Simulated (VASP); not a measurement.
A convergence study with VASP on GaN (wurtzite): one setting is varied, all else stays as given below, so the limit is that of these other settings. ε∞ is the independent-particle value.

```
GaN
1.0
    1.59500    -2.76262     0.00000
    1.59500     2.76262     0.00000
    0.00000     0.00000     5.19000
Ga N
2 2
Direct
  0.66667   0.33333   0.50000
  0.33333   0.66667   0.00000
  0.66667   0.33333   0.87700
  0.33333   0.66667   0.37700
```

Method: LDA (Ceperley-Alder, Perdew-Zunger), VASP's LDA PAW potentials (set 64) (plane waves; VASP). The tightest run used: 700 eV cut-off, 7×7×4 Γ-centred mesh, Gaussian smearing of 0.050 eV, potentials Ga_d N.

### Question
The settings run are NBANDS = 19; NBANDS = 20; NBANDS = 22; NBANDS = 26; NBANDS = 34; NBANDS = 50; NBANDS = 82; NBANDS = 146. From which on does the mean ε∞ stay within 0.3  of the tightest run?

### Answer
From NBANDS = 26 on: it is off by 0.26 there and by no more than 0.3 in any finer run, while NBANDS = 22 is off by 0.97.
```tsv
setting	mean ε∞	bands	difference judged ()
NBANDS = 19	3.42	19	2.85
NBANDS = 20	4.50	20	1.78
NBANDS = 22	5.30	22	0.97
NBANDS = 26	6.02	26	0.26
NBANDS = 34	6.18	34	0.10
NBANDS = 50	6.24	50	0.04
NBANDS = 82	6.27	82	0.01
NBANDS = 146	6.28	146	0.00
```

The compound is GaN in the wurtzite structure. The cell was not relaxed at this level.
